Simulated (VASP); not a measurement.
Calculation: PBE GGA, VASP's PBE PAW potentials (set 64) (plane waves; VASP 6.6.1).

The input files of a VASP run:

**INCAR**
```
SYSTEM = HgSe
PREC = Accurate; ENCUT = 400; LREAL = .FALSE.
LASPH = .TRUE.
EDIFF = 1E-6; NELM = 100; ALGO = Normal
LMAXMIX = 6
ISMEAR = 1; SIGMA = 0.1
GGA = PE
IBRION = 2; NSW = 60; ISIF = 3
EDIFFG = -0.01
LWAVE = .FALSE.; LCHARG = .FALSE.
```

**KPOINTS**
```
Automatic mesh
0
Gamma
9 9 9
0 0 0
```

### POSCAR
```
HgSe
1.0
  0.0000000000   3.1317939343   3.1317939343
  3.1317939343   0.0000000000   3.1317939343
  3.1317939343   3.1317939343   0.0000000000
Hg Se
1 1
direct
  0.0000000000   0.0000000000   0.0000000000
  0.2500000000   0.2500000000   0.2500000000
```

POTCAR, in this order: Hg Se (PBE.64 set). Program: vasp_std.

Output of the run:

OSZICAR:
```
       N       E                     dE             d eps       ncg     rms          rms(c)
DAV:   1     0.975815381583E+02    0.97582E+02   -0.74268E+03   926   0.986E+02
DAV:   2    -0.123971546099E+00   -0.97706E+02   -0.92932E+02  1030   0.255E+02
DAV:   3    -0.436928905410E+01   -0.42453E+01   -0.42305E+01  1065   0.536E+01
DAV:   4    -0.439316377910E+01   -0.23875E-01   -0.23871E-01  1000   0.412E+00
DAV:   5    -0.439329797793E+01   -0.13420E-03   -0.13420E-03  1070   0.296E-01    0.681E+00
DAV:   6    -0.409735398178E+01    0.29594E+00   -0.62618E-01  1306   0.118E+01    0.542E+00
DAV:   7    -0.408919016642E+01    0.81638E-02   -0.11915E-01   970   0.281E+00    0.253E+00
DAV:   8    -0.408852584381E+01    0.66432E-03   -0.13746E-02   975   0.165E+00    0.195E-01
DAV:   9    -0.408837914774E+01    0.14670E-03   -0.20291E-03  1055   0.688E-01    0.699E-02
DAV:  10    -0.408838313685E+01   -0.39891E-05   -0.19415E-04   955   0.198E-01    0.330E-02
DAV:  11    -0.408840065102E+01   -0.17514E-04   -0.54817E-05   940   0.842E-02    0.133E-02
DAV:  12    -0.408839816063E+01    0.24904E-05   -0.12175E-05   995   0.517E-02    0.518E-03
DAV:  13    -0.408839846737E+01   -0.30674E-06   -0.18284E-06   859   0.914E-03
   1 F= -.40883985E+01 E0= -.40884927E+01  d E =-.408840E+01
       N       E                     dE             d eps       ncg     rms          rms(c)
DAV:   1    -0.408961731143E+01   -0.12192E-02   -0.24956E-02   965   0.197E+00    0.262E-01
DAV:   2    -0.408856895250E+01    0.10484E-02   -0.25305E-03   960   0.754E-01    0.893E-02
DAV:   3    -0.408845038573E+01    0.11857E-03   -0.33846E-04   965   0.192E-01    0.894E-02
DAV:   4    -0.408843523420E+01    0.15152E-04   -0.27047E-05   950   0.477E-02    0.960E-03
DAV:   5    -0.408843349878E+01    0.17354E-05   -0.10363E-05   940   0.472E-02    0.642E-03
DAV:   6    -0.408843325946E+01    0.23932E-06   -0.16332E-06   475   0.190E-02
   2 F= -.40884333E+01 E0= -.40885273E+01  d E =-.347921E-04
```

OUTCAR:
```
------------------------ aborting loop because EDIFF is reached ----------------------------------------
  FORCE on cell =-STRESS in cart. coord.  units (eV):
  Direction    XX          YY          ZZ          XY          YZ          ZX
  --------------------------------------------------------------------------------------
  Total       -0.0082031     -0.0082031     -0.0082031      0.0000000     -0.0000000      0.0000000
  in kB       -0.2133478     -0.2133478     -0.2133478      0.0000000     -0.0000000      0.0000000
  external PRESSURE =      -0.2133478 kB  Pullay stress =       0.0000000 kB
  volume of cell :       61.60
      direct lattice vectors                 reciprocal lattice vectors
    -0.000000000  3.134652298  3.134652298    -0.159507324  0.159507324  0.159507324
     3.134652298  0.000000000  3.134652298     0.159507324 -0.159507324  0.159507324
     3.134652298  3.134652298 -0.000000000     0.159507324  0.159507324 -0.159507324
  FREE ENERGIE OF THE ION-ELECTRON SYSTEM (eV)
  ---------------------------------------------------
  free  energy   TOTEN  =        -4.0884332595 eV

  energy  without entropy=       -4.0887153821  energy(sigma->0) =       -4.08852730

 reached required accuracy - stopping structural energy minimisation
```
(Selected blocks of OUTCAR.)

### CONTCAR
```
HgSe
   1.00000000000000
    -0.0000000000000000    3.1346522975794566    3.1346522975794566
     3.1346522975794566    0.0000000000000000    3.1346522975794566
     3.1346522975794566    3.1346522975794566   -0.0000000000000000
  Hg              Se
     1     1
Direct
     1.0000000000000000    1.0000000000000000    1.0000000000000000
     0.2500000000000000    0.2500000000000000    0.2500000000000000
```

The compound is HgSe in the zinc blende structure. This run relaxes it. Symmetry was kept, so distortions that lower it aren't found. The start is the result of an earlier pass.
